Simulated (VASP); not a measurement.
Input:

```xyz
3
Lattice="0.0000 3.4601 3.4601 3.4601 0.0000 3.4601 3.4601 3.4601 0.0000" Properties=species:S:1:pos:R:3 pbc="T T T"
Sr     0.0000     0.0000     0.0000
Cl     1.7301     1.7301     1.7301
Cl     5.1902     5.1902     5.1902
```

Calculation: PBEsol GGA, VASP's PBE PAW potentials (set 64) (plane waves; VASP 6.6.1). Settings: 480 eV cut-off, 6×6×6 Γ-centred mesh, Gaussian smearing of 0.050 eV, potentials Sr_sv Cl.

Each row applies one change to this cell, which was relaxed at other settings and keeps the small stress of the first row; at a fixed cut-off the stress holds a Pulay part, so it need not integrate to ΔE exactly. Stress is in GPa, positive when the cell is compressed; gaps are those on the k-mesh, and 0.00 means metallic.

```
change                                    ΔE (meV/atom)    σxx    σyy    σzz  largest shear component, with its sign (GPa)  largest force (eV/Å)  gap (eV)
----------------------------------------  -------------  -----  -----  -----  --------------------------------------------  --------------------  --------
none                                                0.0  -0.09  -0.09  -0.09                                          0.00                 0.000      5.22
shear strain γ_xy = -1.5 %                          0.3  -0.08  -0.08  -0.08                                          0.24                 0.039      5.22
biaxial strain of -4.0 % in the xy plane           28.4   4.44   4.44   2.08                                          0.00                 0.000      5.14
uniaxial strain of +2.0 % along z                   2.4  -0.47  -0.47  -1.46                                          0.00                 0.000      5.09
uniaxial strain of +2.0 % along y                   2.4  -0.47  -1.46  -0.47                                          0.00                 0.000      5.09
uniaxial strain of +1.5 % along y                   1.4  -0.38  -1.13  -0.38                                          0.00                 0.000      5.13
uniaxial strain of +0.5 % along z                   0.2  -0.19  -0.19  -0.45                                          0.00                 0.000      5.19
```

Failed runs are left out, and for metals the shear rows, which the mesh's noise covers.

The compound is SrCl2 in the fluorite structure.
